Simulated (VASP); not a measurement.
VASP input:

File POSCAR:
```
PtAl2
4.1635380
  0.0000000000   0.7071067923   0.7071067923
  0.7071067923   0.0000000000   0.7071067923
  0.7071067923   0.7071067923   0.0000000000
Al Pt
2 1
Cart
  0.3583235386   0.3594075333   0.3584062701
  1.0525517949   1.0643873484   1.0510364651
  0.0033368370  -0.0095820041   0.0047701424
```

INCAR:
```
SYSTEM = PtAl2
PREC = Accurate
ENCUT = 300
EDIFF = 1E-6
NELM = 100
ALGO = Normal
LREAL = .FALSE.
LASPH = .TRUE.
ISMEAR = -1
SIGMA = 0.136
GGA = PE
LMAXMIX = 6
LWAVE = .FALSE.
LCHARG = .FALSE.
ISIF = 2
```

KPOINTS:
```
Automatic
0
G
8 8 8
0 0 0
```

POTCAR, in this order: Al Pt (PBE.64 set). Program: vasp_std.

**Question.** Write an equivalent input for Quantum ESPRESSO's pw.x.

**Answer.** One equivalent input (not run):
```
&CONTROL
  calculation = 'scf'
  pseudo_dir = './pseudo'
  outdir = './out'
  tprnfor = .true.
  tstress = .true.
/
&SYSTEM
  ibrav = 0
  nat = 3
  ntyp = 2
  ecutwfc = 84
  occupations = 'smearing'
  smearing = 'fermi-dirac'
  degauss = 0.009996
  input_dft = 'pbe'
/
&ELECTRONS
  conv_thr = 7.3e-08
  electron_maxstep = 100
/
ATOMIC_SPECIES
  Al 26.982 Al.upf
  Pt 195.084 Pt.upf
CELL_PARAMETERS angstrom
     0.0000000    2.9440660    2.9440660
     2.9440660    0.0000000    2.9440660
     2.9440660    2.9440660    0.0000000
ATOMIC_POSITIONS crystal
  Al   0.2541980  0.2526650  0.2540810
  Al   0.7515640  0.7348260  0.7537070
  Pt  -0.0057620  0.0125080 -0.0077890
K_POINTS automatic
  8 8 8 0 0 0
```
The two are equivalent in intent, not identical: the potentials are each code's own (VASP's PAW set, PseudoDojo norm-conserving files in pw.x), so ENCUT and ecutwfc are chosen apart and not converted; conv_thr bounds pw.x's estimated SCF error, while EDIFF bounds the energy change between steps.

The structure is a typed PtAl2 crystal. The cell was not relaxed at this level, atoms are displaced from their ideal sites.
